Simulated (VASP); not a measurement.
# TiB4Mo (P4/mmm) in VASP: further runs

TiB4Mo is run at these levels: PBE; tasks: relaxation of cell and atoms, single point.

All numbers are computed with VASP 6.6.1; they aren't measurements. Logs are shortened: lines on timing, memory, paths and dates and some standing lists are left out, and cuts for length are marked.

### Step 1. The cell of the first run

Symmetry: P4/mmm, No. 123, tetragonal system. Conventional cell: a = 4.473 Å, b = 4.473 Å, c = 3.873 Å, α = 90.00°, β = 90.00°, γ = 90.00°. Ti (site symmetry 4/mmm) has 8 B at 2.43 Å within 3.2 Å. Within 2.6 Å of B (site symmetry m2m) lie 4 B at 1.83 to 2.59 Å and 2 Mo at 2.33 Å and 2 Ti at 2.43 Å. Mo (site symmetry 4/mmm) has 8 B at 2.33 Å within 3.1 Å.

The cell was generated, and may not be a known phase.

### Step 2. Relaxation of cell and atoms, PBE

INCAR reads:

```
PREC = Accurate
ENCUT = 500
EDIFF = 1E-7
ISMEAR = 0
SIGMA = 0.1
LREAL = F
LASPH = T
NELM = 120
ALGO = Normal
ISIF = 3
LWAVE = F
LCHARG = F
GGA = PE
IBRION = 2
NSW = 90
EDIFFG = -0.04
GGA_COMPAT = F
NELMIN = 4
```

KPOINTS reads:

```
regular mesh
0
Gamma
  4 4 4
```

POSCAR reads:

```
TiB4Mo
1.0
    4.4733077200      0.0000000000      0.0000000000
    0.0000000000      4.4733077200      0.0000000000
    0.0000000000      0.0000000000      3.8725705800
Ti B Mo
1 4 1
Direct
    0.5000000000      0.5000000000      0.0000000000
    0.2894255200      0.0000000000      0.0000000000
    0.7105744800      0.0000000000      0.0000000000
    0.0000000000      0.2894255200      0.0000000000
    0.0000000000      0.7105744800      0.0000000000
    0.0000000000      0.0000000000      0.5000000000
```

Potentials or basis: VASP PAW PBE potentials, release 64 (Ti_sv, B, Mo_sv).

Launch:

```bash
> cat potpaw_PBE.64/Ti_sv/POTCAR potpaw_PBE.64/B/POTCAR potpaw_PBE.64/Mo_sv/POTCAR > POTCAR
> mpirun -np 1 vasp_std > vasp.out
```

OUTCAR:

```text
PREC = Accurate
   ENCUT = 500
   EDIFF = 1E-7
   ISMEAR = 0
   LREAL = F
   LASPH = T
   NELM = 120
   ISIF = 3
   GGA = PE
   IBRION = 2
   NSW = 90
   EDIFFG = -0.04
   NELMIN = 4

 ion  position               nearest neighbor table
   1  0.500  0.500  0.000-   2 2.43   3 2.43   4 2.43   5 2.43   2 2.43   3 2.43   4 2.43   5 2.43

   2  0.289  0.000  0.000-   4 1.83   5 1.83   3 1.88   6 2.33   6 2.33   1 2.43   1 2.43
   3  0.711  0.000  0.000-   4 1.83   5 1.83   2 1.88   6 2.33   6 2.33   1 2.43   1 2.43
   4  0.000  0.289  0.000-   2 1.83   3 1.83   5 1.88   6 2.33   6 2.33   1 2.43   1 2.43
   5  0.000  0.711  0.000-   2 1.83   3 1.83   4 1.88   6 2.33   6 2.33   1 2.43   1 2.43
   6  0.000  0.000  0.500-   2 2.33   3 2.33   4 2.33   5 2.33   2 2.33   3 2.33   4 2.33   5 2.33

  LATTYP: Found a simple tetragonal cell.
 ALAT       =     4.4733077200
 C/A-ratio  =     0.8657062788

  Lattice vectors:

 A1 = (   4.4733077200,   0.0000000000,   0.0000000000)
 A2 = (   0.0000000000,   4.4733077200,   0.0000000000)
 A3 = (   0.0000000000,   0.0000000000,   3.8725705800)

Analysis of symmetry for initial positions (statically):
=====================================================================
 Subroutine PRICEL returns:
 Original cell was already a primitive cell.

 Routine SETGRP: Setting up the symmetry group for a
 simple tetragonal supercell.

 Subroutine GETGRP returns: Found 16 space group operations
 (whereof 16 operations were pure point group operations)
 out of a pool of 16 trial point group operations.

The static configuration has the point symmetry D_4h.

Analysis of symmetry for dynamics (positions and initial velocities):
=====================================================================
 Subroutine PRICEL returns:
 Original cell was already a primitive cell.

 Routine SETGRP: Setting up the symmetry group for a
 simple tetragonal supercell.

 Subroutine GETGRP returns: Found 16 space group operations
 (whereof 16 operations were pure point group operations)
 out of a pool of 16 trial point group operations.

The dynamic configuration has the point symmetry D_4h.

 Subroutine INISYM returns: Found 16 space group operations
 (whereof 16 operations are pure point group operations),
 and found     1 'primitive' translations

----------------------------------------------------------------------------------------

                                     Primitive cell

  volume of cell :      77.4920

  direct lattice vectors                    reciprocal lattice vectors
     4.473307720  0.000000000  0.000000000     0.223548225  0.000000000  0.000000000
     0.000000000  4.473307720  0.000000000     0.000000000  0.223548225  0.000000000
     0.000000000  0.000000000  3.872570580     0.000000000  0.000000000  0.258226410

  length of vectors
     4.473307720  4.473307720  3.872570580     0.223548225  0.223548225  0.258226410

  position of ions in fractional coordinates (direct lattice)
     0.500000000  0.500000000  0.000000000
     0.289425520  0.000000000  0.000000000
     0.710574480  0.000000000  0.000000000
     0.000000000  0.289425520  0.000000000
     0.000000000  0.710574480  0.000000000
     0.000000000  0.000000000  0.500000000

  ion indices of the primitive-cell ions
   primitive index   ion index
                 1           1
                 2           2
                 3           3
                 4           4
                 5           5
                 6           6

----------------------------------------------------------------------------------------

 KPOINTS: regular mesh

Automatic generation of k-mesh.
 Grid dimensions read from file:
 generate k-points for:    4    4    4

 Generating k-lattice:

  Cartesian coordinates                     Fractional coordinates (reciprocal lattice)
     0.055887056  0.000000000  0.000000000     0.250000000  0.000000000  0.000000000
     0.000000000  0.055887056  0.000000000     0.000000000  0.250000000  0.000000000
     0.000000000  0.000000000  0.064556603     0.000000000  0.000000000  0.250000000

  Length of vectors
     0.055887056  0.055887056  0.064556603

  Shift w.r.t. Gamma in fractional coordinates (k-lattice)
     0.000000000  0.000000000  0.000000000

 Subroutine IBZKPT returns following result:
 ===========================================

 Found     18 irreducible k-points:

 Following reciprocal coordinates:
            Coordinates               Weight
  0.000000  0.000000  0.000000      1.000000
  0.250000  0.000000  0.000000      4.000000
  0.500000  0.000000  0.000000      2.000000
  0.250000  0.250000  0.000000      4.000000
  0.500000  0.250000  0.000000      4.000000
  0.500000  0.500000  0.000000      1.000000
[... 10 lines left out ...]
  0.500000  0.250000  0.500000      4.000000
  0.500000  0.500000  0.500000      1.000000
   k-points           NKPTS =     18   k-points in BZ     NKDIM =     18   number of bands    NBANDS=     23
   number of dos      NEDOS =    301   number of ions     NIONS =      6
   total plane-waves  NPLWV =  36288
   dimension x,y,z NGX =    36 NGY =   36 NGZ =   28
   dimension x,y,z NGXF=    72 NGYF=   72 NGZF=   56
   ions per type =               1   4   1
   NGX,Y,Z   is equivalent  to a cutoff of  13.38, 13.38, 12.02 a.u.
   NGXF,Y,Z  is equivalent  to a cutoff of  26.76, 26.76, 24.04 a.u.
 SYSTEM =  unknown system
   PREC   = accura    normal or accurate (medium, high low for compatibility)
   ISTART =      0    job   : 0-new  1-cont  2-samecut
   ICHARG =      2    charge: 1-file 2-atom 10-const
   ISPIN  =      1    spin polarized calculation?
   LNONCOLLINEAR =      F non collinear calculations
   LSORBIT =      F    spin-orbit coupling
   LASPH  =      T    aspherical Exc in radial PAW
   ENCUT  =  500.0 eV  36.75 Ry    6.06 a.u.   8.16  8.16  7.06*2*pi/ulx,y,z
   NELM   =    120;   NELMIN=  4; NELMDL= -5     # of ELM steps
   EDIFF  = 0.1E-06   stopping-criterion for ELM
   LREAL  =      F    real-space projection
   EDIFFG = -.4E-01   stopping-criterion for IOM
   NSW    =     90    number of steps for IOM
   IBRION =      2    ionic relax: 0-MD 1-quasi-New 2-CG
   NFREE  =      1    steps in history (QN), initial steepest desc. (CG)
   ISIF   =      3    stress and relaxation
   ISYM   =      2    0-nonsym 1-usesym 2-fastsym
   POTIM  = 0.5000    time-step for ionic-motion
   TEBEG  =    0.0;   TEEND  =   0.0 temperature during run
   PSTRESS=    0.0 pullay stress
   NELECT =      38.0000    total number of electrons
   NUPDOWN=      -1.0000    fix difference up-down
   EMIN   =  10.00;   EMAX   =-10.00  energy-range for DOS
   EFERMI =   0.00;   METHOD = LEGACY
   ISMEAR =     0;   SIGMA  =   0.10  broadening in eV -4-tet -1-fermi 0-gaus
   EFERMI_NEDOS =   21; number of points for ismear=-14 and -15
   IALGO  =     38    algorithm
   IMIX   =      4    mixing-type and parameters
     AMIX     =   0.40;   BMIX     =  1.00
     AMIX_MAG =   1.60;   BMIX_MAG =  1.00
  volume/ion in A,a.u.               =      12.92        87.16
  Fermi-wavevector in a.u.,A,eV,Ry     =   1.290973  2.439585 22.675613  1.666611
  Thomas-Fermi vector in A             =   2.422771
   LORBIT       =      0    0 simple, 1 ext, 2 COOP (PROOUT), +10 PAW based schemes
   GGA     = PE    functional components
   LHFCALC =     F    Hartree Fock is set to
   AEXX    =    0.0000 exact exchange contribution
   IVDW    =     0    specifies the selected vdW correction
   LEPSILON=     F    determine dielectric tensor
   LRPA    =     F    only Hartree local field effects (RPA)
 conjugate gradient relaxation of ions
 non-spin polarized calculation
 Gauss-broadening in eV      SIGMA  =   0.10
  energy-cutoff  :      500.00
  volume of cell :       77.49
 maximum number of plane-waves:      2003
 NGX is ok and might be reduce to    36
   NGX = 17   NGY = 17   NGZ = 15

--------------------------------------- Ionic step        1  -------------------------------------------

 number of electron      37.9999997 magnetization

 Free energy of the ion-electron system (eV)
  ---------------------------------------------------
  ext. energy  EPLUGINS =         0.00000000
  ---------------------------------------------------
  free energy    TOTEN  =       -44.26065813 eV

  energy without entropy =      -44.23092925  energy(sigma->0) =      -44.24579369

------------------------ aborting loop because EDIFF is reached ----------------------------------------

  FORCE on cell =-STRESS in cart. coord.  units (eV):
  Direction    XX          YY          ZZ          XY          YZ          ZX
  --------------------------------------------------------------------------------------
  -------------------------------------------------------------------------------------
  Total      -12.4687639    -12.4687639     -1.8909782      0.0000000     -0.0000000      0.0000000
  in kB     -257.7965446   -257.7965446    -39.0967106      0.0000000     -0.0000000      0.0000000
  external PRESSURE =    -184.8965999 kB  Pullay stress =       0.0000000 kB
[... 265 lines left out ...]
  energy  without entropy=      -45.4031693326  energy(sigma->0) =      -45.40886722

--------------------------------------- Ionic step        8  -------------------------------------------

 number of electron      38.0000007 magnetization

 Free energy of the ion-electron system (eV)
  ---------------------------------------------------
  ext. energy  EPLUGINS =         0.00000000
  ---------------------------------------------------
  free energy    TOTEN  =       -45.41487386 eV

  energy without entropy =      -45.40273258  energy(sigma->0) =      -45.40880322

 E-fermi :   7.1077     XC(G=0): -11.3601

 val. band max:        7.1075431460   @ k =   0.5000   0.0000   0.0000
 cond. band min:       7.1550412739   @ k =   0.5000   0.2500   0.0000
 fundamental gap:      0.0474981279
 Fermi energy:         7.1077449768

 k-point     1 :       0.0000    0.0000    0.0000
  band No.  band energies     occupation
      1     -53.8943      2.00000
      2     -49.9497      2.00000
      3     -28.1337      2.00000
      4     -27.9413      2.00000
      5     -27.9413      2.00000
      6     -26.2804      2.00000
[... 490 lines left out ...]
  FREE ENERGIE OF THE ION-ELECTRON SYSTEM (eV)
  ---------------------------------------------------
  free  energy   TOTEN  =       -45.4148738633 eV

  energy  without entropy=      -45.4027325794  energy(sigma->0) =      -45.40880322

 reached required accuracy - stopping structural energy minimisation
```

It took 3.8 min on 1 thread of Intel Xeon 8481C, shared host; peak memory 0.21 GiB.

What came out:

```yaml
Free_energy: -45.4149 eV
Relaxed_volume: 11.42 Å³/atom
Relaxed_cell: a = 4.119 Å, b = 4.119 Å, c = 4.040 Å, α = 90.00°, β = 90.00°, γ = 90.00°
Space_group_after_relaxing_to_0.1_Å: P4/mmm (No. 123)
Energy_gained_by_relaxing: 192.4 meV/atom
Ionic_steps: 8
Pressure_after_relaxing: -0.2 GPa
Largest_force_after_relaxing: 0.004 eV/Å
Band_gap_on_the_k_mesh: zero (bands 19 and 20 overlap by 0.90 eV)
```

Forces in eV/Å, atoms in the order of the input:
```
Ti   0.000  0.000  0.000
B   -0.004  0.000  0.000
B    0.004  0.000  0.000
B    0.000 -0.004  0.000
B    0.000  0.004  0.000
Mo   0.000  0.000  0.000
```

Step by step:
```csv
step,energy change (eV),largest force (eV/Å),pressure (GPa),volume (Å³)
1,0.0000,0.2190,-18.49,77.49
2,-0.6839,0.6615,22.18,61.78
3,-0.9444,0.6030,4.59,66.58
4,-1.0930,1.1536,3.44,67.17
5,-1.1121,0.7068,3.31,67.05
6,-1.1374,0.4133,-1.27,69.23
7,-1.1539,0.0188,0.34,68.38
8,-1.1542,0.0040,-0.17,68.53
```

Final structure:
```yaml
crystal:
  lattice:
    - [4.11883, 0.00000, 0.00000]
    - [0.00000, 4.11883, 0.00000]
    - [0.00000, 0.00000, 4.03974]
  atoms:
    - { symbol: Ti, position: [0.50000, 0.50000, 0.00000] }
    - { symbol: B, position: [0.29273, 0.00000, 0.00000] }
    - { symbol: B, position: [0.70727, 0.00000, 0.00000] }
    - { symbol: B, position: [0.00000, 0.29273, 0.00000] }
    - { symbol: B, position: [0.00000, 0.70727, 0.00000] }
    - { symbol: Mo, position: [0.00000, 0.00000, 0.50000] }
```

Levels at points of the mesh, in eV from the Fermi level:
| k point | band 16 | band 17 | band 18 | band 19 | band 20 | band 21 | band 22 | band 23 |
| --- | --- | --- | --- | --- | --- | --- | --- | --- |
| (0.00, 0.00, 0.00) | -2.56 | -2.56 | -1.65 | -0.29 | 0.78 | 1.40 | 1.40 | 2.31 |
| (0.50, 0.00, 0.00) | -3.29 | -2.28 | -0.45 | 0.00 | 0.51 | 0.90 | 1.00 | 2.45 |
| (0.50, 0.50, 0.00) | -0.95 | -0.86 | -0.74 | -0.74 | -0.73 | 0.20 | 1.57 | 1.57 |
| (0.00, 0.00, 0.50) | -2.24 | -1.63 | -0.23 | -0.23 | 0.11 | 1.57 | 1.57 | 1.66 |
| (0.50, 0.00, 0.50) | -2.82 | -1.73 | -1.07 | -0.19 | 0.22 | 0.65 | 1.77 | 2.27 |
| (0.50, 0.50, 0.50) | -1.81 | -1.81 | -1.48 | -0.70 | 0.13 | 0.21 | 0.96 | 2.67 |

Caveat: the k points lie up to 0.39 Å⁻¹ apart in the final cell, too coarse for converged energies and pressures of a metal.

### Step 3. Single point, PBE

INCAR reads:

```
PREC = Accurate
ENCUT = 500
EDIFF = 1E-6
ISMEAR = 0
SIGMA = 0.1
LREAL = False
LASPH = True
NELM = 120
ALGO = Normal
ISIF = 2
LWAVE = False
LCHARG = True
GGA = PE
LELF = True
LVHAR = True
NBANDS = 28
GGA_COMPAT = False
```

KPOINTS reads:

```
Automatic mesh
0
Gamma
  4 4 4
```

POSCAR is that of step 2.

Potentials or basis: VASP PAW PBE potentials, release 64 (Ti_sv, B, Mo_sv).

Launch:

```bash
> cat potpaw_PBE.64/Ti_sv/POTCAR potpaw_PBE.64/B/POTCAR potpaw_PBE.64/Mo_sv/POTCAR > POTCAR
> mpirun -np 1 vasp_std > vasp.out
```

OUTCAR:

```text
PREC = Accurate
   ENCUT = 500
   EDIFF = 1E-6
   ISMEAR = 0
   LREAL = False
   LASPH = True
   NELM = 120
   ISIF = 2
   GGA = PE

 ion  position               nearest neighbor table
   1  0.500  0.500  0.000-   2 2.43   3 2.43   4 2.43   5 2.43   2 2.43   3 2.43   4 2.43   5 2.43

   2  0.289  0.000  0.000-   4 1.83   5 1.83   3 1.88   6 2.33   6 2.33   1 2.43   1 2.43
   3  0.711  0.000  0.000-   4 1.83   5 1.83   2 1.88   6 2.33   6 2.33   1 2.43   1 2.43
   4  0.000  0.289  0.000-   2 1.83   3 1.83   5 1.88   6 2.33   6 2.33   1 2.43   1 2.43
   5  0.000  0.711  0.000-   2 1.83   3 1.83   4 1.88   6 2.33   6 2.33   1 2.43   1 2.43
   6  0.000  0.000  0.500-   2 2.33   3 2.33   4 2.33   5 2.33   2 2.33   3 2.33   4 2.33   5 2.33

  LATTYP: Found a simple tetragonal cell.
 ALAT       =     4.4733077200
 C/A-ratio  =     0.8657062788

  Lattice vectors:

 A1 = (   4.4733077200,   0.0000000000,   0.0000000000)
 A2 = (   0.0000000000,   4.4733077200,   0.0000000000)
 A3 = (   0.0000000000,   0.0000000000,   3.8725705800)

Analysis of symmetry for initial positions (statically):
[... 177 lines left out ...]
 val. band max:        5.8791885539   @ k =   0.2500   0.0000   0.5000
 cond. band min:       5.8993288385   @ k =   0.5000   0.2500   0.2500
 fundamental gap:      0.0201402846
 Fermi energy:         5.8988396988

 k-point     1 :       0.0000    0.0000    0.0000
  band No.  band energies     occupation
      1     -54.7752      2.00000
      2     -51.5430      2.00000
      3     -29.0929      2.00000
      4     -28.7993      2.00000
      5     -28.7993      2.00000
      6     -27.8196      2.00000
[... 547 lines left out ...]
     27       9.1730      0.00000
     28      10.2724      0.00000

------------------------ aborting loop because EDIFF is reached ----------------------------------------

  FORCE on cell =-STRESS in cart. coord.  units (eV):
  Direction    XX          YY          ZZ          XY          YZ          ZX
  --------------------------------------------------------------------------------------
  -------------------------------------------------------------------------------------
  Total      -12.4910033    -12.4910033     -1.9264202      0.0000000     -0.0000000     -0.0000000
  in kB     -258.2563527   -258.2563527    -39.8294872      0.0000000     -0.0000000     -0.0000000
  external PRESSURE =    -185.4473975 kB  Pullay stress =       0.0000000 kB

 VOLUME and BASIS-vectors are now :
 -----------------------------------------------------------------------------
  energy-cutoff  :      500.00
  volume of cell :       77.49
      direct lattice vectors                 reciprocal lattice vectors
     4.473307720  0.000000000  0.000000000     0.223548225  0.000000000  0.000000000
     0.000000000  4.473307720  0.000000000     0.000000000  0.223548225  0.000000000
     0.000000000  0.000000000  3.872570580     0.000000000  0.000000000  0.258226410

 POSITION                                       TOTAL-FORCE (eV/Angst)
 -----------------------------------------------------------------------------------
      2.23665      2.23665      0.00000         0.000000      0.000000      0.000000
      1.29469      0.00000      0.00000         0.218140     -0.000000      0.000000
      3.17862      0.00000      0.00000        -0.218140     -0.000000      0.000000
      0.00000      1.29469      0.00000        -0.000000      0.218140      0.000000
      0.00000      3.17862      0.00000        -0.000000     -0.218140      0.000000
      0.00000      0.00000      1.93629         0.000000      0.000000      0.000000
 -----------------------------------------------------------------------------------
    total drift:                                0.000000      0.000000      0.000000

  FREE ENERGIE OF THE ION-ELECTRON SYSTEM (eV)
  ---------------------------------------------------
  free  energy   TOTEN  =       -44.2606591725 eV

  energy  without entropy=      -44.2309604379  energy(sigma->0) =      -44.24580981
```

stdout:

```text
POSCAR found type information on POSCAR TiB Mo
 POSCAR found :  3 types and       6 ions
 scaLAPACK will be used
 LDA part: xc-table for (Slater+PW92), standard interpolation
 POSCAR, INCAR and KPOINTS ok, starting setup
 FFT: planning ... GRIDC
 FFT: planning ... GRID_SOFT
 FFT: planning ... GRID
 WAVECAR not read
 entering main loop
```

It took 48 s on 1 thread of Intel Xeon 8481C, shared host; peak memory 0.2 GiB.

Results:

| Property | Result |
| --- | --- |
| Free energy | -44.2607 eV |
| Pressure | -18.5 GPa |
| Largest force | 0.218 eV/Å |
| Band gap on the k mesh | zero (bands 19 and 20 overlap by 0.67 eV) |

Forces on the atoms (eV/Å):
```
Ti   0.000  0.000  0.000
B    0.218  0.000  0.000
B   -0.218  0.000  0.000
B    0.000  0.218  0.000
B    0.000 -0.218  0.000
Mo   0.000  0.000  0.000
```

Stress tensor (GPa, compression positive):
```
-25.83   0.00   0.00
  0.00 -25.83   0.00
  0.00   0.00  -3.98
```

Levels at points of the mesh, in eV from the Fermi level:
| k point | band 15 | band 16 | band 17 | band 18 | band 19 | band 20 | band 21 | band 22 | band 23 | band 24 |
| --- | --- | --- | --- | --- | --- | --- | --- | --- | --- | --- |
| (0.00, 0.00, 0.00) | -2.41 | -2.41 | -2.25 | -0.91 | 0.21 | 1.10 | 1.17 | 1.17 | 2.17 | 2.88 |
| (0.50, 0.00, 0.00) | -2.92 | -2.27 | -2.01 | -0.31 | -0.24 | 0.88 | 0.92 | 1.58 | 2.00 | 2.02 |
| (0.50, 0.50, 0.00) | -1.31 | -0.82 | -0.82 | -0.53 | -0.49 | -0.15 | -0.10 | 1.28 | 1.28 | 1.88 |
| (0.00, 0.00, 0.50) | -3.22 | -1.98 | -0.93 | -0.20 | -0.20 | 0.25 | 1.67 | 1.70 | 1.70 | 2.91 |
| (0.50, 0.00, 0.50) | -2.89 | -2.30 | -1.30 | -0.81 | -0.20 | 0.01 | 0.56 | 1.56 | 1.94 | 1.97 |
| (0.50, 0.50, 0.50) | -2.55 | -1.98 | -1.98 | -0.97 | -0.43 | -0.15 | 0.09 | 0.57 | 1.84 | 2.37 |

Caveat: the k points lie up to 0.41 Å⁻¹ apart, too coarse for converged energies and pressures of a metal.

The gap in the log of VASP goes by the Fermi energy; the results here count the filled bands.